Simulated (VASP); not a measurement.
PbSe (rock salt): the cohesive energy from VASP (plane waves, PAW) at several levels of theory. Atoms are spin-polarised in a large box without symmetry, with the spin fixed by Hund's rule, and may not be in the lowest state of each functional; no zero-point energy is added. Spin-orbit coupling is left out, which shifts such energies by up to tenths of an eV for the heavy elements here.

```tsv
level	cohesive energy (eV/atom)	error against measurement
LDA	4.20	+53.4 %
PBE	3.35	+22.2 %
PBEsol	3.70	+35.2 %
RPBE	2.95	+7.5 %
r2SCAN	3.34	+22.0 %
```

Measured: 2.74 eV/atom at 0 K (as given by CRC Handbook of Chemistry and Physics, Standard Thermodynamic Properties of Chemical Substances; atomisation enthalpy at 298 K (2.722) less the gas atoms' H298-H0 (0.064; 5/2 kT for Se), plus the solid's thermal (0.064) and zero-point (0.014) energy from a Debye model with theta = 146 K fitted to S(298) = 102.5 J/(mol K); atoms in their measured spin-orbit ground levels; the uncertainty is an estimate of this correction alone).

The cell of the LDA run:

```
PbSe
1.0
    0.00000     3.02279     3.02279
    3.02279     0.00000     3.02279
    3.02279     3.02279     0.00000
Pb Se
1 1
Direct
  0.00000   0.00000   0.00000
  0.50000   0.50000   0.50000
```

Only levels that ran to the end are used. Left out are those held back, those with too coarse a band path, GW runs whose mesh misses a band edge, hybrids' fits of cells that aren't cubic and levels without matching references; a question may draw on a part of the rest.
